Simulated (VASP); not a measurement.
These are PBEsol GGA, VASP's PBE PAW potentials (set 64) (plane waves; VASP) values and carry that method's errors.

VASP ran on this input.

### INCAR
```
ALGO = Normal
EDIFF = 1E-7
ENCUT = 520
GGA = PS
ISIF = 2
ISMEAR = -5
LASPH = .True.
LCHARG = .True.
LEFG = .True.
LMAXMIX = 4
LORBIT = 11
LREAL = .False.
LWAVE = .False.
NEDOS = 601
NELM = 100
PREC = Accurate
SYSTEM = SrN2
```

POSCAR:
```
SrN2
1
   -1.8880965188     1.8880965188     3.1167052997
    1.8880965188    -1.8880965188     3.1167052997
    1.8880965188     1.8880965188    -3.1167052997
Sr N
1 2
Direct
  0.0000000000   0.0000000000   0.0000000000
  0.6001974773   0.6001974773   0.0000000000
  0.3998025227   0.3998025227   0.0000000000
```

File KPOINTS:
```
Automatic mesh
0
Gamma
13 13 13
0 0 0
```

POTCAR, in this order: Sr_sv N (PBE.64 set). Program: vasp_std.

### Question
What will the output report for the number of irreducible k-points (NKPTS), number of bands (NBANDS), largest plane-wave count, number of space-group operations, FFT grid (NGX, NGY, NGZ)?

### Answer

```json
{
  "number of irreducible k-points (NKPTS)": "196",
  "number of bands (NBANDS)": "14",
  "largest_plane_wave_count": "1211",
  "number_of_space_group_operations": "16",
  "FFT grid (NGX, NGY, NGZ)": "32 × 32 × 32"
}
```

The structure comes from a computed database's SrN2 entry (I4/mmm); how it stands against other phases isn't given here. It was relaxed first.
